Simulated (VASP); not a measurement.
Input:

```xyz
12
Lattice="4.3957 0.0000 0.0000 0.0000 6.2165 0.0000 0.0000 0.0000 28.4236" Properties=species:S:1:pos:R:3 pbc="T T T"
Pb     0.0000     0.0000     8.7754
Pb     2.1979     3.1082    10.6205
Pb     0.0000     0.0000    13.2610
Pb     2.1979     3.1082    15.1626
Pb     0.0000     0.0000    17.8031
Pb     2.1979     3.1082    19.6482
Se     2.1979     0.0000    10.6435
Se     0.0000     3.1082     8.7250
Se     2.1979     0.0000    15.1941
Se     0.0000     3.1082    13.2295
Se     2.1979     0.0000    19.6986
Se     0.0000     3.1082    17.7801
```

Method: PBE GGA, VASP's PBE PAW potentials (set 64) (plane waves; VASP 6.6.1). Run with PREC = Normal, 400 eV cut-off, 5×4×1 Γ-centred mesh, Gaussian smearing of 0.050 eV, potentials Pb_d Se.

Question: What does the run give for the energy per atom (σ→0)?

Answer: 
```yaml
energy per atom (σ→0): -4.019 eV/atom
```

The absolute energy has meaning only against runs of the same code, potentials and settings.

The cell is a thin slab with vacuum, built from PbSe (rock salt): (110) face.
